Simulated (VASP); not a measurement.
OSZICAR of a VASP run on ZrSe2 (space group P-3m1):

### OSZICAR
```
       N       E                     dE             d eps       ncg     rms          rms(c)
DAV:   1     0.114830626861E+03    0.11483E+03   -0.89766E+03   936   0.909E+02
DAV:   2    -0.174240991690E+02   -0.13225E+03   -0.13057E+03  1200   0.246E+02
DAV:   3    -0.229313926512E+02   -0.55073E+01   -0.55001E+01  1392   0.474E+01
DAV:   4    -0.230570359898E+02   -0.12564E+00   -0.12562E+00  1240   0.641E+00
DAV:   5    -0.230595035767E+02   -0.24676E-02   -0.24675E-02  1328   0.755E-01    0.159E+01
DAV:   6    -0.217071222668E+02    0.13524E+01   -0.61473E+00  1072   0.134E+01    0.670E+00
DAV:   7    -0.216173910805E+02    0.89731E-01   -0.46612E-01  1088   0.400E+00    0.281E+00
DAV:   8    -0.216095552845E+02    0.78358E-02   -0.80265E-02  1296   0.161E+00    0.511E-01
DAV:   9    -0.216083734409E+02    0.11818E-02   -0.91192E-03  1024   0.729E-01    0.194E-01
DAV:  10    -0.216083875487E+02   -0.14108E-04   -0.72582E-04  1384   0.188E-01    0.722E-02
DAV:  11    -0.216083772938E+02    0.10255E-04   -0.21858E-05  1048   0.356E-02    0.224E-02
DAV:  12    -0.216083766354E+02    0.65839E-06   -0.94167E-06  1240   0.203E-02
   1 F= -.21608377E+02 E0= -.21608375E+02  d E =-.372918E-05
```

### Question
Which electronic solver shows in the log?

### Answer
It is blocked Davidson (ALGO = Normal, or the opening steps of other solvers). The INCAR had ALGO = Normal.

### Question
Can the final energy be trusted as converged?

### Answer
The electronic loop finished and met its threshold, which says nothing of convergence with cutoff or k-mesh. It stopped with EDIFF = 1E-6, NELM = 100 (LDA (Ceperley-Alder, Perdew-Zunger), plane waves, VASP's LDA PAW potentials (set 64)).

The structure is a typed ZrSe2 crystal (P-3m1). The cell was not relaxed: the typed lattice was scaled by 0.98 before the run, which makes its volume 5.9 % smaller.
